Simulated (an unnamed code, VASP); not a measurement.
# MgS in two plane-wave programs

One calculation is typed for both programs; each brings its own data sets. How far apart do they land? The cell is generated by rule, not measured, and may not be a known phase. The structure shown is the end of the unnamed-code relaxation below.

Method: plane waves, with VASP 6.6.1 beside it; LDA, in the unnamed code.

The structure was built from a prototype and need not be the compound's stable phase.

### 1. The starting structure

Symmetry: I4/mmm, No. 139, tetragonal system. Conventional cell: a = 3.677 Å, b = 3.677 Å, c = 5.092 Å, α = 90.00°, β = 90.00°, γ = 90.00°. S has 6 Mg at 2.55 to 2.60 Å nearest. Nearest to Mg lie 6 S at 2.55 to 2.60 Å. Farther neighbours and most contacts between anions are not listed.

### 2. The unnamed code: relaxation, LDA

The unnamed code runs on its default PAW (the set named soft_2) files.

This run makes the geometry at which the two programs are then compared.

Contents of input.yaml:

```yaml
crystal:
  lattice:
    - [3.677, 0.0, 0.0]
    - [0.0, 3.677, 0.0]
    - [0.0, 0.0, 5.2509557118]
  atoms:
    - { symbol: S, position: [0.0, 0.0, 0.0] }
    - { symbol: Mg, position: [0.5, 0.5, 0.0] }
    - { symbol: S, position: [0.5, 0.5, 0.5] }
    - { symbol: Mg, position: [0.0, 0.0, 0.5] }
kpoints:
  mp_grid: { grid: [6, 6, 4] }
scf:
  occupations: { method: fixed }
  max_iter: 120
hamiltonian:
  xc: lda
output: {}
relax:
  f_tol: 0.01
  max_steps: 40
  cell: { fix: [a, b, angles] }
```

Command:

```sh
dft run input.yaml --threads 4 --pin off --max-ram 10240MiB --backend cpu --events-out ev --progress --plain --runs-dir out
```

Numbers of over 12 decimals in the logs are rounded to 6 here.

Output:

```text
Engine: dft, aarch64-unknown-linux-gnu
Pseudopotentials: kind: paw
Pseudopotential: S, paw, valence charge 6, recommended cutoff 420 eV (normal), S.paw
Pseudopotential: Mg, paw, valence charge 10, recommended cutoff 420 eV (normal), Mg.paw
Functional definition: SPW92
  exchange = slater_x
  correlation = pw_c
Crystal: 4 atoms, lattice volume = 70.995 Å³
Basis set: ecut = 420 eV, 1409 PW (Γ)
Bands: 20, of which v1, the nominal top of the filled ones, is band 16 counted from 1 (15 counted from 0)
Symmetry: 32 space group operations
Space group: I4/mmm (ITA 139), of the structure as read, at distance tolerance 4.1e-5 Å
k-points: 30 of 144
Non-local potential: S, projectors of the file, l = 0: 2, l = 1: 2, l = 2: 2
Non-local potential: Mg, projectors of the file, l = 0: 3, l = 1: 2, l = 2: 1
PAW form: soft (Blöchl's): semilocal exchange-correlation on the pseudo side does not see the compensation charge
PAW frozen core: S, regenerated for the run's functional, and the local potential with it (the file was generated under x = pbe(κ = 0.804, μ = 0.219515), c = pbe(β = 0.066725))
PAW frozen core: Mg, regenerated for the run's functional, and the local potential with it (the file was generated under x = pbe(κ = 0.804, μ = 0.219515), c = pbe(β = 0.066725))
PAW one-centre angular grid: S, 110 points (default); XC on 64 Gauss nodes
PAW one-centre angular grid: Mg, 110 points (default); XC on 64 Gauss nodes
Initial density: superposition of atomic densities (neutral atoms: chi_scale 0, normalization atom), corrected by the library's trained network
Initial wavefunctions: pseudopotential atomic-orbital guess
Functional: x = slater, c = lda
SCF iter   1: F=—  HF=-5548.324814 eV  |F-HF|=—  |Δ(HF+E_count)|=         —  Δρ=6.71e-3  dr2=1.92e-2  ethr=1.77e-3  ⟨swp⟩=4.8  Hψ=2498  notcnv=0  defer=57
preconditioner: auto → none  [insulator: Δε(μ)=2.449 eV  Ē_g=9.988 eV  n_scr=14 (ndim 8)  ℏωp=17.6 eV  f_vac=0.000  ε∞_Penn≈4.1]
SCF iter   2: F=—  HF=-5548.311402 eV  |F-HF|=—  |Δ(HF+E_count)|=   1.34e-2  Δρ=2.53e-3  dr2=2.35e-3  ethr=6.00e-5  ⟨swp⟩=2.3  Hψ=1328  notcnv=0  defer=60
SCF iter   3: F=—  HF=-5548.310227 eV  |F-HF|=—  |Δ(HF+E_count)|=   1.18e-3  Δρ=4.06e-4  dr2=7.17e-5  ethr=7.35e-6  ⟨swp⟩=2.0  Hψ=1052  notcnv=0  defer=60
SCF iter   4: F=—  HF=-5548.310205 eV  |F-HF|=—  |Δ(HF+E_count)|=   2.14e-5  Δρ=6.02e-5  dr2=2.21e-6  ethr=2.24e-7  ⟨swp⟩=2.6  Hψ=850  notcnv=0  defer=5
iter 5 did not close the SCF: its close was put off for the readings that it lacked (scf_convergence_deferred on its scf_iter line)
SCF iter   5: F=-5548.310204 eV  HF=-5548.310204 eV  |F-HF|=4.87e-8  |Δ(HF+E_count)|=   9.82e-7  Δρ=8.85e-6  dr2=7.12e-8  ethr=6.91e-9  ⟨swp⟩=2.7  Hψ=1000  notcnv=0  defer=5
SCF iter   6: F=-5548.310204 eV  HF=-5548.310204 eV  |F-HF|=8.35e-9  |Δ(HF+E_count)|=   1.83e-8  Δρ=3.63e-6  dr2=1.00e-8  ethr=2.23e-10  ⟨swp⟩=2.1  Hψ=2105  notcnv=0
SCF 1 converged in 6 iterations: F = -5548.310204 eV  dr2 = 1.00e-8
  greatest PAW one-centre occupation: 1.000 electrons in one spin orbital (limit 2), on the Mg atom at site 3 (counted from 0), in its partial waves of l = 0
relax step   1: F+E_penalty+E_count = -5548.31020441 eV  Δ(F+E_penalty+E_count) = +0.000e0 eV  max|allowed force component| = 6.550e-30 eV/Å  Δτ_max = 0.0000 Å  P = -3.795 GPa  Ω = 70.995 Å³  fix = [a, b, alpha, beta, gamma]  reactions: a -3.490, b -3.490 GPa  (6 SCF iters, dr2 threshold 1.00e-7 eV, accepted)
[...]
relax step   2: F+E_penalty+E_count = -5548.33651356 eV  Δ(F+E_penalty+E_count) = -2.631e-2 eV  max|allowed force component| = 7.802e-29 eV/Å  Δτ_max = 0.0000 Å  P = -2.497 GPa  Ω = 69.686 Å³  energy of the carried Pulay correction = +7.400e-5 eV  fix = [a, b, alpha, beta, gamma]  reactions: a -2.784, b -2.784 GPa  (4 SCF iters, dr2 threshold 4.00e-7 eV, accepted)
[...]
relax step   3: F+E_penalty+E_count = -5548.34149515 eV  Δ(F+E_penalty+E_count) = -4.982e-3 eV  max|allowed force component| = 8.585e-30 eV/Å  Δτ_max = 0.0000 Å  P = -1.317 GPa  Ω = 68.673 Å³  energy of the carried Pulay correction = +1.323e-4 eV  fix = [a, b, alpha, beta, gamma]  reactions: a -2.194, b -2.194 GPa  (4 SCF iters, dr2 threshold 4.00e-7 eV, accepted)
[...]
relax step   4: F+E_penalty+E_count = -5548.34172037 eV  Δ(F+E_penalty+E_count) = -2.252e-4 eV  max|allowed force component| = 2.273e-29 eV/Å  Δτ_max = 0.0000 Å  P = -1.532 GPa  Ω = 68.848 Å³  energy of the carried Pulay correction = +1.222e-4 eV  fix = [a, b, alpha, beta, gamma]  reactions: a -2.298, b -2.298 GPa  (3 SCF iters, dr2 threshold 4.00e-7 eV, accepted)
[...]
relax step   5: F+E_penalty+E_count = -5548.34160223 eV  Δ(F+E_penalty+E_count) = +1.181e-4 eV  max|allowed force component| = 1.385e-29 eV/Å  Δτ_max = 0.0000 Å  P = -1.532 GPa  Ω = 68.848 Å³  fix = [a, b, alpha, beta, gamma]  reactions: a -2.298, b -2.298 GPa  stress off target by 8.73e-4 GPa on what of the cell is left free  SCF on the basis re-selected at this cell (its energy is not comparable with the rows above)  (4 SCF iters)
basis re-selected at this cell: Δ(F+E_penalty+E_count) = +1.181e-4 eV, ΔP = -0.000 GPa vs the last step (what re-selecting the basis moved, of the pressure what is left beyond the Pulay correction that the steps carried, after the strain that the cell walked since its last selection, with what the two solves' SCF thresholds leave and, on support functions, any second-order correction that the steps lacked; it is no m [...]
SCF converged after 4 iterations
Free energy (F): -5548.341602 eV
Harris-Foulkes:  -5548.341602 eV  (|F-HF|=2.73e-12)
Internal energy: -5548.341602 eV  (E = F + TS)
E sigma→0 (E₀):  -5548.341602 eV
Fermi energy:    6.486556 eV
--- Per-component energies (eV) ---
  E_band       = -658.953783
  E_kinetic    = 372.490453
  E_local      = -3311.164090  (includes V_loc(G=0)·N_el)
  E_nonlocal   = 250.513177
  E_hartree    = 1176.759405
  E_xc         = -253.735686
  E_vxc        = -255.068319  (∫ρ·V_xc dr)
  E_paw        = -1680.663905  (= ΣΔE_a)
  E_vpaw       = -69.243799  (= ΣTr[D̂ρ^β])
  E_aug_tail   = 0.000005  (compensation charges beyond the density's cutoff)
  E_ewald      = -2103.148315
  E_core_change = 0.607354  (= ΣΔE_core)
  E_smearing   = -0.000000  (= −TS)
  E_closure    = 0.000000  (closes the sum)
  Σ components = -5548.341602   (vs F -5548.341602, Δ=0.00e0)
--- Forces (eV/Å), atoms counted from 1 ---
  atom   1  S      0.00000000    -0.00000000     0.00000000
  atom   2  Mg    -0.00000000     0.00000000     0.00000000
  atom   3  S      0.00000000     0.00000000     0.00000000
  atom   4  Mg    -0.00000000     0.00000000    -0.00000000
  max |Σ_I F_I| component: 2.03e-29 eV/Å
--- Stress (GPa, compression-positive) ---
       -2.297550      -0.000000       0.000000
        0.000000      -2.297550       0.000000
        0.000000       0.000000      -0.000873
  P = ⅓ Tr σ = -1.5320 GPa (-15.320 kbar)
--- Relaxed structure (4 steps of the walk, 4 accepted, 1 SCFs on fresh bases) ---
  F+E_penalty+E_count = -5548.34160223 eV   max|allowed force component| = 1.385e-29 eV/Å   (the final SCF, on the basis selected at the relaxed cell)
  cell:  # Å, volume = 68.8475 Å³
    - [3.677, 0, 0.0]
    - [0, 3.677, 0.0]
    - [0.0, 0.0, 5.092148]
  atoms:
    - { symbol: S, position: [0, 0, 0.0] }
    - { symbol: Mg, position: [0.500000, 0.500000, 0.0] }
    - { symbol: S, position: [0.500000, 0.500000, 0.500000] }
    - { symbol: Mg, position: [0, 0, 0.500000] }
```

Wall time 1.9 s (4 threads of Arm Neoverse V2, shared host); peak memory 0.34 GiB.

### 3. VASP: single point, LDA

The same cell, functional (in two slightly different forms) and mesh now go to VASP, with its own data sets.

Lines of VASP's logs that name or quote its potential files are left out.

Contents of INCAR:

```
SYSTEM = MgS
PREC = Accurate
ENCUT = 600
EDIFF = 1E-06
NELM = 120
ISMEAR = 0
SIGMA = 0.01
LREAL = .FALSE.
ALGO = Normal
GGA = CA
NBANDS = 14
LORBIT = 11
LWAVE = .FALSE.
LCHARG = .FALSE.
ISIF = 2
LASPH = .TRUE.
GGA_COMPAT = .FALSE.
EFERMI = MIDGAP
```

Contents of POSCAR:

```
MgS
1.0
    3.6770000000      0.0000000000      0.0000000000
    0.0000000000      3.6770000000      0.0000000000
    0.0000000000      0.0000000000      5.0921482385
S Mg
2 2
Direct
    0.0000000000      0.0000000000      0.0000000000
    0.5000000000      0.5000000000      0.5000000000
    0.5000000000      0.5000000000      0.0000000000
    0.0000000000      0.0000000000      0.5000000000
```

Contents of KPOINTS:

```
Automatic mesh
0
Gamma
6 6 4
0 0 0
```

The projector-augmented-wave data sets are S and Mg (LDA family, release 64).

Command:

```sh
mpirun -np 1 vasp_std
```

Output:

```text
[banner, memory and clock lines left out]
running    1 mpi-ranks, on    1 nodes
 distrk:  each k-point on    1 cores,    1 groups
 distr:  one band on    1 cores,    1 groups

 POSCAR found type information on POSCAR S Mg
 POSCAR found :  2 types and       4 ions
 LDA part: xc-table for (Slater(with rela. corr.)+CA(PZ))
 , standard interpolation
 POSCAR, INCAR and KPOINTS ok, starting setup
 FFT: planning ... GRIDC
 FFT: planning ... GRID_SOFT
 FFT: planning ... GRID
 WAVECAR not read
 entering main loop
       N       E                     dE             d eps       ncg     rms          rms(c)
DAV:   1     0.554889114417E+02    0.55489E+02   -0.68089E+03   840   0.106E+03
DAV:   2    -0.153467174950E+02   -0.70836E+02   -0.64666E+02  1260   0.154E+02
DAV:   3    -0.199803214828E+02   -0.46336E+01   -0.46068E+01  1116   0.402E+01
DAV:   4    -0.200261576557E+02   -0.45836E-01   -0.45827E-01  1014   0.502E+00
DAV:   5    -0.200268461241E+02   -0.68847E-03   -0.68843E-03  1152   0.613E-01    0.638E+00
DAV:   6    -0.192729731889E+02    0.75387E+00   -0.12822E+00   942   0.550E+00    0.481E+00
DAV:   7    -0.191745254405E+02    0.98448E-01   -0.31775E-01  1026   0.279E+00    0.287E+00
DAV:   8    -0.191651941914E+02    0.93312E-02   -0.22605E-02  1002   0.923E-01    0.886E-01
DAV:   9    -0.191646817558E+02    0.51244E-03   -0.14499E-03  1014   0.237E-01    0.121E-01
DAV:  10    -0.191646564187E+02    0.25337E-04   -0.70306E-05  1094   0.486E-02    0.410E-02
DAV:  11    -0.191646564894E+02   -0.70757E-07   -0.15414E-06   864   0.913E-03
   1 F= -.19164656E+02 E0= -.19164656E+02  d E =0.000000E+00
```

From OUTCAR (step 3):

```text
ion  position               nearest neighbor table
   1  0.000  0.000  0.000-   4 2.55   4 2.55   3 2.60   3 2.60   3 2.60   3 2.60
   2  0.500  0.500  0.500-   3 2.55   3 2.55   4 2.60   4 2.60   4 2.60   4 2.60
   3  0.500  0.500  0.000-   2 2.55   2 2.55   1 2.60   1 2.60   1 2.60   1 2.60   4 3.64   4 3.64
                             4 3.64   4 3.64   4 3.64   4 3.64   4 3.64   4 3.64
   4  0.000  0.000  0.500-   1 2.55   1 2.55   2 2.60   2 2.60   2 2.60   2 2.60   3 3.64   3 3.64
                             3 3.64   3 3.64   3 3.64   3 3.64   3 3.64   3 3.64

  LATTYP: Found a simple tetragonal cell.
 ALAT       =     3.6770000000
 C/A-ratio  =     1.3848649003

 Subroutine GETGRP returns: Found 16 space group operations
 (whereof 16 operations were pure point group operations)

The static configuration has the point symmetry D_4h.

 Found     30 irreducible k-points:

   k-points           NKPTS =     30   k-points in BZ     NKDIM =     30   number of bands    NBANDS=     14

   dimension x,y,z NGX =    30 NGY =   30 NGZ =   42
   dimension x,y,z NGXF=    60 NGYF=   60 NGZF=   84

   ENCUT  =  600.0 eV  44.10 Ry    6.64 a.u.   7.34  7.34 10.17*2*pi/ulx,y,z

   NELECT =      16.0000    total number of electrons

 k-points in reciprocal lattice and weights: Automatic mesh
   0.00000000  0.00000000  0.00000000       0.007
   0.16666667  0.00000000  0.00000000       0.028
   0.33333333  0.00000000  0.00000000       0.028
   0.50000000  0.00000000  0.00000000       0.014
   0.16666667  0.16666667  0.00000000       0.028
   0.33333333  0.16666667  0.00000000       0.056
   0.50000000  0.16666667  0.00000000       0.028
   0.33333333  0.33333333  0.00000000       0.028
   0.50000000  0.33333333  0.00000000       0.028
[...]
0.50000000  0.33333333  0.50000000       0.028
   0.50000000  0.50000000  0.50000000       0.007

 average (electrostatic) potential at core
       1 -86.5392       2 -86.5392       3 -36.7150       4 -36.7150

 E-fermi :   5.0725

 k-point     1 :       0.0000    0.0000    0.0000
  band No.  band energies     occupation
    ...
      4       1.9639      2.00000
      5       1.9639      2.00000
      6       3.7231      2.00000
      7       3.8206      2.00000
      8       3.8206      2.00000
      9       6.3243      0.00000
     10       7.4617      0.00000
     11       7.9186      0.00000
     12      11.5397      0.00000
     13      11.5397      0.00000
    ...

 k-point     2 :       0.1667    0.0000    0.0000
  band No.  band energies     occupation
    ...
      4       1.0773      2.00000
      5       2.1178      2.00000
      6       2.6953      2.00000
      7       3.3809      2.00000
      8       3.7679      2.00000
      9       6.9846      0.00000
     10       8.4564      0.00000
     11       9.0719      0.00000
     12      11.0818      0.00000
     13      11.8319      0.00000
    ...

 k-point     3 :       0.3333    0.0000    0.0000
  band No.  band energies     occupation
    ...
      4       0.3133      2.00000
      5       1.0559      2.00000
      6       2.4583      2.00000
      7       2.5380      2.00000
      8       3.5434      2.00000
      9       7.9717      0.00000
     10       9.7356      0.00000
     11      10.9345      0.00000
     12      11.1987      0.00000
     13      11.3867      0.00000
    ...

  Total       -1.2315397     -1.2315397     -0.2442025      0.0000000     -0.0000000      0.0000000
  in kB      -28.6596377    -28.6596377     -5.6829302      0.0000000     -0.0000000      0.0000000
  external PRESSURE =     -21.0007352 kB  Pullay stress =       0.0000000 kB

  energy-cutoff  :      600.00
  volume of cell :       68.85
      direct lattice vectors                 reciprocal lattice vectors
     3.677000000  0.000000000  0.000000000     0.271960838  0.000000000  0.000000000
     0.000000000  3.677000000  0.000000000     0.000000000  0.271960838  0.000000000
     0.000000000  0.000000000  5.092148239     0.000000000  0.000000000  0.196380772

 POSITION                                       TOTAL-FORCE (eV/Angst)
 -----------------------------------------------------------------------------------
      0.00000      0.00000      0.00000        -0.000000     -0.000000      0.000000
      1.83850      1.83850      2.54607         0.000000      0.000000     -0.000000
      1.83850      1.83850      0.00000        -0.000000     -0.000000      0.000000
      0.00000      0.00000      2.54607        -0.000000     -0.000000      0.000000
 -----------------------------------------------------------------------------------
    total drift:                                0.000000     -0.000000     -0.000000

  FREE ENERGIE OF THE ION-ELECTRON SYSTEM (eV)
  ---------------------------------------------------
  free  energy   TOTEN  =       -19.1646564894 eV

  energy  without entropy=      -19.1646564894  energy(sigma->0) =      -19.16465649

 total charge
# of ion       s       p       d       tot
------------------------------------------
    1        1.313   2.496   0.000   3.809
    2        1.313   2.496   0.000   3.809
    3        0.146   0.140   0.043   0.329
    4        0.146   0.140   0.043   0.329
--------------------------------------------------
tot          2.918   5.272   0.085   8.276

[... 3 further parts left out ...]
```

The run ends at a pressure of -2.10 GPa.

### 4. Differences

Known differences besides the potentials themselves: the two LDA forms differ slightly; fixed occupations in the unnamed code, narrow Gaussian smearing in VASP; the data sets hold 32 valence electrons in the unnamed code (on its default PAW (the set named soft_2) files) and 16 in VASP; the cutoff is 420 eV in the unnamed code and 600 eV in VASP; VASP's log shows a relativistic correction to its local exchange, the unnamed code's none; the unnamed code's pressure holds a Pulay correction, VASP's none. Total energies have different zeros and are not compared.

Compared:

```tsv
quantity	unnamed code	VASP	difference
pressure (GPa)	-1.53	-2.10	+0.57
gap on the k mesh (eV)	2.505	2.504	+0.001
```

A gap on the mesh is an upper bound, since the band edges may lie between its points.

### 5. Results

| Quantity | Value |
| --- | --- |
| difference in gap on the k mesh (single point, LDA) | 9.2e-4 eV |
| difference in pressure (single point, LDA) | 0.57 GPa |

In words: The difference in pressure is 0.57 GPa (single point, LDA), within the 1 GPa picked in this series as the mark of a large difference. The data sets hold unlike numbers of valence electrons (32 in the unnamed code and 16 in VASP), so part of the differences may come from the potentials. How closely two codes agree says nothing of how well the functional describes the real material.

[Lines on the potential files, build, host, timing and source positions are cut from VASP's logs without a mark.]

[Logs are printed without paths, hosts, clocks, repeated set-up lines and the standing remarks that a program may print on its own settings, such as how far it seeks lower states.]

[Hosts, paths, dates, database ids (printed as entryN), source tags and the programs' standing remarks are cut or masked in the printed files.]

[VASP runs that did not converge can be left out without a line of their own.]
